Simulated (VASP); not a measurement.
VASP runs on Ni3Al (L1_2) share one base input (PBE GGA, plane waves, VASP's PBE PAW potentials (set 64)) and change the settings named in each case.

**KPOINTS**
```
Automatic
0
gamma
 8 8 8
```

POSCAR:
```
Ni3Al
1
    3.5700000000     0.0000000000     0.0000000000
    0.0000000000     3.5700000000     0.0000000000
    0.0000000000     0.0000000000     3.5700000000
Al Ni
1 3
Direct
  0.0000000000   0.0000000000   0.0000000000
  0.0000000000   0.5000000000   0.5000000000
  0.5000000000   0.0000000000   0.5000000000
  0.5000000000   0.5000000000   0.0000000000
```

**INCAR**
```
# general
SYSTEM   =  Ni3Al
PREC     =  Accurate
ENCUT    =  400
LREAL    =  F
LASPH    =  T

# electronic loop
EDIFF    =  1E-6
NELM     =  100
ALGO     =  Normal
LMAXMIX  =  4

# smearing
ISMEAR   =  1
SIGMA    =  0.1

# functional
GGA      =  PE

# spin
ISPIN    =  2
MAGMOM   =  0.0 0.5 0.5 0.5

# ions
ISIF     =  2

# output
LWAVE    =  F
LCHARG   =  F
LORBIT   =  10
```

POTCAR, in this order: Al Ni (PBE.64 set). Program: vasp_std.

| change | E(σ→0) (eV/atom) | pressure (GPa) | moment (μB) | −TS (eV) |
|---|---|---|---|---|
| base run | -5.4742 | -0.84 | 0.76 | -0.0013 |
| ISPIN = 1, the spin start removed | -5.4691 | -1.14 | - | -0.0020 |
| MAGMOM = 0 0 0 0 | -5.4691 | -1.12 | 0.00 | -0.0020 |
| MAGMOM = 0.0 0.1 0.1 0.1 | -5.4691 | -1.10 | 0.00 | -0.0020 |
| MAGMOM = 0.0 2.5 2.5 2.5 | -5.4742 | -0.73 | 0.76 | -0.0013 |
| MAGMOM = 0.0 0.5 -0.5 0.5 | -5.4742 | -0.84 | 0.76 | -0.0013 |
| NUPDOWN = 0 | -5.4691 | -1.14 | 0.00 | -0.0020 |
| NUPDOWN = 1 | … | … | 1.00 | … |
| NUPDOWN = 2 | … | … | 2.00 | … |

Task: What belongs in the gaps?

Result: 
- NUPDOWN = 1, E(σ→0) (eV/atom): -5.4696
- NUPDOWN = 1, pressure (GPa): -0.71
- NUPDOWN = 1, −TS (eV): -0.0009
- NUPDOWN = 2, E(σ→0) (eV/atom): -5.3794
- NUPDOWN = 2, pressure (GPa): 1.77
- NUPDOWN = 2, −TS (eV): -0.0011

The base run's pressure lies -0.36 GPa from that at 600 eV (Pulay error). Runs that end in the same state, such as those at -0.84 and -0.73 GPa, differ in pressure only by what the electronic loop leaves unconverged.

Left out are runs that ran out of time, are held back, or changed the cell or the kind of run, fixed moments of cells without a moment, rows past the twelfth, gaps on odd meshes, pressures of charged cells and columns that move by less than the noise.

The compound is Ni3Al in the L1_2 structure. The cell was not relaxed at this level.
